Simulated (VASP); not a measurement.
Input:

```
CELL_PARAMETERS angstrom
     -1.60817     1.61621     3.95358
      1.60817    -1.61621     3.95358
      1.60817     1.61621    -3.95358
ATOMIC_POSITIONS crystal
  Si 0.66490 0.66490 0.00000
  Si 0.33510 0.33510 0.00000
  Mo 0.00000 0.00000 0.00000
```

Computed with PBE GGA, VASP's PBE PAW potentials (set 64) (plane waves; VASP). Run with 480 eV cut-off, 12×12×12 Γ-centred mesh, first-order Methfessel-Paxton smearing of 0.10 eV, potentials Si Mo_sv.

Give the stress tensor in GPa (positive for a compressed cell).

```
-0.70   0.00   0.00
 0.00  -2.11   0.00
 0.00   0.00  -2.32
```
The pressure is its mean diagonal, -1.71 GPa.

The compound is MoSi2 in the MoSi2 type structure. This cell was strained or had an atom moved on purpose.
